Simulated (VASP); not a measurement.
The input files of a VASP run:

POSCAR:
```
TiSe2
1
    1.7700000000    -3.0657300000     0.0000000000
    1.7700000000     3.0657300000     0.0000000000
    0.0000000000     0.0000000000     6.0100000000
Ti Se
1 2
Direct
  0.0000000000   0.0000000000   0.0000000000
  0.3333330000   0.6666670000   0.2550000000
  0.6666670000   0.3333330000   0.7450000000
```

INCAR:
```
SYSTEM = TiSe2
PREC = Accurate
ENCUT = 400
EDIFF = 1E-6
NELM = 100
ALGO = Normal
LREAL = .FALSE.
LASPH = .TRUE.
ISMEAR = -1
SIGMA = 1.0
GGA = PE
LMAXMIX = 4
LWAVE = .FALSE.
LCHARG = .FALSE.
ISIF = 2
```

**KPOINTS**
```
Automatic mesh
0
Gamma
8 8 4
0 0 0
```

POTCAR, in this order: Ti_sv Se (PBE.64 set). Program: vasp_std.

The run wrote:

### standard output
```
 POSCAR found type information on POSCAR TiSe
 POSCAR found :  2 types and       3 ions
 Reading from existing POTCAR
 Reading from existing POTCAR
 LDA part: xc-table for (Slater+PW92), standard interpolation
 POSCAR, INCAR and KPOINTS ok, starting setup
 WAVECAR not read
 entering main loop
       N       E                     dE             d eps       ncg     rms          rms(c)
DAV:   1     0.175461196679E+03    0.17546E+03   -0.10233E+04  1120   0.122E+03
DAV:   2    -0.584879534807E+01   -0.18131E+03   -0.17968E+03  1224   0.333E+02
DAV:   3    -0.221883804399E+02   -0.16340E+02   -0.15763E+02  1744   0.934E+01
DAV:   4    -0.226123184507E+02   -0.42394E+00   -0.42290E+00  1392   0.152E+01
DAV:   5    -0.226277503794E+02   -0.15432E-01   -0.15403E-01  1784   0.232E+00    0.111E+01
DAV:   6    -0.221582591377E+02    0.46949E+00   -0.23174E+01  1496   0.389E+01    0.857E+00
DAV:   7    -0.210657021253E+02    0.10926E+01   -0.10784E+01  1568   0.263E+01    0.368E+00
DAV:   8    -0.210017805114E+02    0.63922E-01   -0.84873E-01  1336   0.804E+00    0.101E+00
DAV:   9    -0.209904731342E+02    0.11307E-01   -0.83252E-02  1344   0.283E+00    0.287E-01
DAV:  10    -0.209907804029E+02   -0.30727E-03   -0.49405E-03  1352   0.700E-01    0.815E-02
DAV:  11    -0.209907892941E+02   -0.88912E-05   -0.13213E-03  1536   0.312E-01    0.622E-02
DAV:  12    -0.209907547813E+02    0.34513E-04   -0.19168E-04  1392   0.100E-01    0.208E-02
DAV:  13    -0.209907618679E+02   -0.70866E-05   -0.52163E-05  1464   0.416E-02    0.560E-03
DAV:  14    -0.209907628009E+02   -0.93299E-06   -0.94242E-06   896   0.823E-03

 -----------------------------------------------------------------------------
|                                                                             |
|           W    W    AA    RRRRR   N    N  II  N    N   GGGG   !!!           |
|           W    W   A  A   R    R  NN   N  II  NN   N  G    G  !!!           |
|           W    W  A    A  R    R  N N  N  II  N N  N  G       !!!           |
|           W WW W  AAAAAA  RRRRR   N  N N  II  N  N N  G  GGG   !            |
|           WW  WW  A    A  R   R   N   NN  II  N   NN  G    G                |
|           W    W  A    A  R    R  N    N  II  N    N   GGGG   !!!           |
|                                                                             |
|     Your highest band is occupied at some k-points! Unless you are          |
|     performing a calculation for an insulator or semiconductor, without     |
|     unoccupied bands, you have included TOO FEW BANDS!! Please increase     |
|     the parameter NBANDS in file INCAR to ensure that the highest band      |
|     is unoccupied at all k-points. It is always recommended to include      |
|     a few unoccupied bands to accelerate the convergence of                 |
|     molecular-dynamics runs (even for insulators or semiconductors),        |
|     since the presence of unoccupied bands improves wavefunction            |
|     prediction and helps to suppress 'band-crossings'.                      |
|                                                                             |
 -----------------------------------------------------------------------------

   1 F= -.20990763E+02 E0= -.17960384E+02  d E =-.606076E+01
```

OUTCAR:
```
------------------------ aborting loop because EDIFF is reached ----------------------------------------
  FORCE on cell =-STRESS in cart. coord.  units (eV):
  Direction    XX          YY          ZZ          XY          YZ          ZX
  --------------------------------------------------------------------------------------
  Total        3.3349706      3.3349708      3.4167056      0.0000000      0.0000000      0.0000000
  in kB       81.9201915     81.9201953     83.9279289      0.0000000      0.0000000      0.0000000
  external PRESSURE =      82.5894385 kB  Pullay stress =       0.0000000 kB
  volume of cell :       65.22
      direct lattice vectors                 reciprocal lattice vectors
     1.770000000 -3.065730000  0.000000000     0.282485876 -0.163093293  0.000000000
     1.770000000  3.065730000  0.000000000     0.282485876  0.163093293  0.000000000
     0.000000000  0.000000000  6.010000000     0.000000000  0.000000000  0.166389351
  FREE ENERGIE OF THE ION-ELECTRON SYSTEM (eV)
  ---------------------------------------------------
  free  energy   TOTEN  =       -20.9907628009 eV

  energy  without entropy=      -14.9300054693  energy(sigma->0) =      -17.96038414
```
(Selected blocks of OUTCAR.)

Task: From input and log, find the fault in this run and mend it.

Result: The cause: SIGMA is far too large. The run ends without an error. Against the sound run, the energy per atom (σ→0) goes up by 0.071 eV/atom; the pressure increases by 7.16 GPa. To mend it, set ISMEAR = 1, set SIGMA = 0.1.

The mended run (PBE GGA, plane waves, VASP's PBE PAW potentials (set 64)) converges, and its OSZICAR ends with
```
   1 F= -.18174789E+02 E0= -.18174291E+02  d E =-.149579E-02
```

The compound is TiSe2 in the 1T layered structure. The cell was not relaxed at this level. VASP warned that the highest band is occupied, so more bands are needed.
